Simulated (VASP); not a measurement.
Calculation: PW91 GGA, VASP's PBE PAW potentials (set 64) (plane waves; VASP).

VASP input:

INCAR:
```
LWAVE  =  .False.
PREC  =  Accurate
LMAXMIX  =  4
ENCUT  =  520   # plane-wave cut-off (eV)
LCHARG  =  .False.
LASPH  =  .True.
ALGO  =  Normal
GGA  =  91   # PW91
ISMEAR  =  1   # Methfessel-Paxton
SYSTEM  =  Bi
EDIFFG  =  -0.01   # ionic stop
ISIF  =  3   # ions, shape and volume
EDIFF  =  1E-6   # SCF stop (eV)
IBRION  =  2   # conjugate gradients
NELM  =  100   # most electronic steps
NSW  =  60   # most ionic steps
SIGMA  =  0.1   # width (eV)
LREAL  =  .False.
```

**POSCAR**
```
Bi
1
    4.2302368846    -2.2948430446     0.0093299747
    4.2302368846     2.2948430446     0.0093299747
    2.9769973695     0.0000000000     3.7813730783
Bi
2
Direct
  0.2342816945   0.2342816945   0.2342816945
  0.7657183055   0.7657183055   0.7657183055
```

### KPOINTS
```
K-points
0
G
9 9 9
0 0 0
```

POTCAR, in this order: Bi_d (PBE.64 set). Program: vasp_std.

Output

File OUTCAR:
```
 ion  position               nearest neighbor table
   1  0.234  0.234  0.234-   2 3.11   2 3.11   2 3.11   2 3.57   2 3.57   2 3.57
   2  0.766  0.766  0.766-   1 3.11   1 3.11   1 3.11   1 3.57   1 3.57   1 3.57
  LATTYP: Found a trigonal (rhomboedric) cell.
 ALAT       =     4.8126183879
 COS(alpha) =     0.5452494690
 Subroutine PRICEL returns:
 Original cell was already a primitive cell.
 Subroutine GETGRP returns: Found 12 space group operations
The static configuration has the point symmetry D_3d.
The dynamic configuration has the point symmetry D_3d.
 Subroutine INISYM returns: Found 12 space group operations
 Subroutine IBZKPT returns following result:
 Found     85 irreducible k-points:

 Following reciprocal coordinates:
            Coordinates               Weight
  0.000000  0.000000  0.000000      1.000000
  0.111111 -0.000000  0.000000      6.000000
  0.222222  0.000000  0.000000      6.000000
  0.333333 -0.000000 -0.000000      6.000000
  0.444444  0.000000  0.000000      6.000000
  0.111111  0.111111  0.000000      6.000000
  0.222222  0.111111 -0.000000     12.000000
  0.333333  0.111111  0.000000     12.000000
  0.444444  0.111111  0.000000     12.000000
 -0.444444  0.111111 -0.000000     12.000000
 -0.333333  0.111111  0.000000     12.000000
 -0.222222  0.111111 -0.000000     12.000000
 -0.111111  0.111111  0.000000      6.000000
  0.222222  0.222222  0.000000      6.000000
  0.333333  0.222222  0.000000     12.000000
  0.444444  0.222222  0.000000     12.000000
 -0.444444  0.222222 -0.000000     12.000000
 -0.333333  0.222222  0.000000     12.000000
 -0.222222  0.222222  0.000000      6.000000
  0.333333  0.333333 -0.000000      6.000000
  0.444444  0.333333  0.000000     12.000000
 -0.444444  0.333333 -0.000000     12.000000
 -0.333333  0.333333  0.000000      6.000000
  0.444444  0.444444  0.000000      6.000000
 -0.444444  0.444444  0.000000      6.000000
  0.111111  0.111111  0.111111      2.000000
  0.222222  0.111111  0.111111      6.000000
  0.333333  0.111111  0.111111      6.000000
  0.444444  0.111111  0.111111      6.000000
 -0.444444  0.111111  0.111111      6.000000
 -0.333333  0.111111  0.111111      6.000000
 -0.222222  0.111111  0.111111      6.000000
 -0.111111  0.111111  0.111111      6.000000
  0.222222  0.222222  0.111111      6.000000
  0.333333  0.222222  0.111111     12.000000
  0.444444  0.222222  0.111111     12.000000
 -0.444444  0.222222  0.111111     12.000000
 -0.333333  0.222222  0.111111     12.000000
 -0.222222  0.222222  0.111111     12.000000
 -0.111111  0.222222  0.111111     12.000000
   k-points           NKPTS =     85   k-points in BZ     NKDIM =     85   number of bands    NBANDS=     19
   number of dos      NEDOS =    301   number of ions     NIONS =      2
   total plane-waves  NPLWV =  46656
   dimension x,y,z NGX =    36 NGY =   36 NGZ =   36
   dimension x,y,z NGXF=    72 NGYF=   72 NGZF=   72
   ions per type =               2
   PREC   = accura    normal or accurate (medium, high low for compatibility)
   ISTART =      0    job   : 0-new  1-cont  2-samecut
   ICHARG =      2    charge: 1-file 2-atom 10-const
   ISPIN  =      1    spin polarized calculation?
   LNONCOLLINEAR =      F non collinear calculations
   LSORBIT =      F    spin-orbit coupling
   INIWAV =      1    electr: 0-lowe 1-rand  2-diag
   ENCUT  =  520.0 eV  38.22 Ry    6.18 a.u.   8.95  8.95  8.95*2*pi/ulx,y,z
   NELM   =    100;   NELMIN=  2; NELMDL= -5     # of ELM steps
   EDIFF  = 0.1E-05   stopping-criterion for ELM
   LREAL  =      F    real-space projection
   NLSPLINE    = F    spline interpolate recip. space projectors
...
```

OSZICAR:
```
       N       E                     dE             d eps       ncg     rms          rms(c)
DAV:   1     0.294012135293E+03    0.29401E+03   -0.16623E+04  3230   0.187E+03
DAV:   2     0.157919513746E+02   -0.27822E+03   -0.27379E+03  3245   0.451E+02
DAV:   3    -0.704231127940E+01   -0.22834E+02   -0.22460E+02  3721   0.154E+02
DAV:   4    -0.783731982818E+01   -0.79501E+00   -0.79301E+00  3586   0.316E+01
DAV:   5    -0.787764571073E+01   -0.40326E-01   -0.40324E-01  4278   0.639E+00    0.123E+00
DAV:   6    -0.785891328614E+01    0.18732E-01   -0.49531E-02  3766   0.298E+00    0.673E-01
DAV:   7    -0.785578124895E+01    0.31320E-02   -0.27941E-02  4158   0.232E+00    0.186E-01
DAV:   8    -0.785594058267E+01   -0.15933E-03   -0.25534E-03  3458   0.638E-01    0.202E-02
DAV:   9    -0.785595249559E+01   -0.11913E-04   -0.12598E-04  4096   0.121E-01    0.108E-02
DAV:  10    -0.785595365876E+01   -0.11632E-05   -0.92608E-06  3151   0.240E-02    0.219E-03
DAV:  11    -0.785595403970E+01   -0.38094E-06   -0.97057E-07  2179   0.920E-03
   1 F= -.78559540E+01 E0= -.78560254E+01  d E =-.785595E+01
```

**OUTCAR**
```
------------------------ aborting loop because EDIFF is reached ----------------------------------------
  FORCE on cell =-STRESS in cart. coord.  units (eV):
  Direction    XX          YY          ZZ          XY          YZ          ZX
  --------------------------------------------------------------------------------------
  Total        0.0133516      0.0158707      0.0155926      0.0000000      0.0000000     -0.0008370
  in kB        0.2918784      0.3469478      0.3408690      0.0000000      0.0000000     -0.0182966
  external PRESSURE =       0.3265651 kB  Pullay stress =       0.0000000 kB
  volume of cell :       73.29
      direct lattice vectors                 reciprocal lattice vectors
     4.230236885 -2.294843045  0.009329975     0.118402282 -0.217879825 -0.093215685
     4.230236885  2.294843045  0.009329975     0.118402282  0.217879825 -0.093215685
     2.976997369  0.000000000  3.781373078    -0.000584280  0.000000000  0.264914194
 POSITION                                       TOTAL-FORCE (eV/Angst)
 -----------------------------------------------------------------------------------
      2.67959      0.00000      0.89028        -0.004199      0.000000     -0.001395
      8.75788      0.00000      2.90975         0.004199      0.000000      0.001395
 -----------------------------------------------------------------------------------
    total drift:                                0.000000     -0.000000      0.000000
  FREE ENERGIE OF THE ION-ELECTRON SYSTEM (eV)
  ---------------------------------------------------
  free  energy   TOTEN  =        -7.8559540397 eV

  energy  without entropy=       -7.8561681635  energy(sigma->0) =       -7.85602541

 reached required accuracy - stopping structural energy minimisation
```
(Selected blocks of OUTCAR.)

### OUTCAR
```
 val. band max:        5.7627068823   @ k =   0.2222   0.2222   0.1111

 cond. band min:       5.8058846058   @ k =   0.4444   0.0000   0.0000


 Fermi energy:         5.7725020552

 k-point     1 :       0.0000    0.0000    0.0000
  band No.  band energies     occupation
      1     -16.9749      2.00000
      2     -16.9749      2.00000
      3     -16.8385      2.00000
      4     -16.8385      2.00000
      5     -16.8258      2.00000
      6     -16.6759      2.00000
      7     -16.6660      2.00000
      8     -16.6660      2.00000
      9     -16.5547      2.00000
     10     -16.5547      2.00000
     11      -6.9631      2.00000
     12      -1.7253      2.00000
     13       4.3994      2.00000
     14       4.7202      2.00000
     15       4.7202      2.00000
     16       8.3116      0.00000
     17       8.7230      0.00000
     18       8.7230      0.00000
     19      11.4718      0.00000

 k-point     2 :       0.1111   -0.0000    0.0000
  band No.  band energies     occupation
      1     -16.9670      2.00000
      2     -16.9646      2.00000
      3     -16.8351      2.00000
      4     -16.8324      2.00000
      5     -16.8206      2.00000
      6     -16.6808      2.00000
      7     -16.6710      2.00000
      8     -16.6693      2.00000
      9     -16.5661      2.00000
     10     -16.5631      2.00000
     11      -6.8528      2.00000
     12      -1.9652      2.00000
     13       4.4565      2.00000
     14       4.7044      2.00000
     15       4.7105      2.00000
     16       8.0776      0.00000
     17       8.2554      0.00000
     18       8.4580      0.00000
     19      11.0735      0.00000

 k-point     3 :       0.2222    0.0000    0.0000
  band No.  band energies     occupation
      1     -16.9450      2.00000
      2     -16.9349      2.00000
      3     -16.8267      2.00000
      4     -16.8154      2.00000
      5     -16.8044      2.00000
      6     -16.6971      2.00000
      7     -16.6858      2.00000
...
```

Unless said otherwise, spin-orbit coupling is left out, though it shifts the bands of the heavy elements here. The band edges printed are only those on the 9×9×9 mesh, which misses the zone-boundary points L and T. The small gap between them is no sign of a semiconductor: bismuth is a semimetal.

The compound is Bi in the a7 structure. It was relaxed first. The start is the result of an earlier pass.
